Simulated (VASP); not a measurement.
Band gaps of PtS (space group P4_2/mmc) from VASP (PAW), without and with spin-orbit coupling. Semilocal levels are at their own relaxed cell, hybrids and mBJ at PBE's; 0.00 means no gap at that level.  Unless said otherwise, spin-orbit coupling is left out, though it shifts the bands of the heavy elements here.

The cell of the PBEsol run:

```
CELL_PARAMETERS angstrom
      3.47518     0.00000     0.00000
      0.00000     3.47518     0.00000
      0.00000     0.00000     6.06610
ATOMIC_POSITIONS crystal
  Pt 0.50000 0.00000 0.50000
  Pt 0.00000 0.50000 0.00000
  S  0.00000 0.00000 0.75000
  S  0.00000 0.00000 0.25000
```

```
level   gap without SOC (eV)  gap with SOC (eV)  shift (eV)
------  --------------------  -----------------  ----------
PBEsol                  0.46                  ?           ?
r2SCAN                  0.69                  ?           ?
```

Question: Some entries are withheld; supply them.

Answer: 
- r2SCAN, gap with SOC (eV): 0.60
- r2SCAN, shift (eV): -0.09
- PBEsol, gap with SOC (eV): 0.38
- PBEsol, shift (eV): -0.08

Only levels that ran to the end are used. Left out are those held back, those with too coarse a band path, GW runs whose mesh misses a band edge, hybrids' fits of cells that aren't cubic and levels without matching references; a question may draw on a part of the rest.

The structure comes from a computed database's PtS entry (P4_2/mmc), the structure of the mineral cooperite.
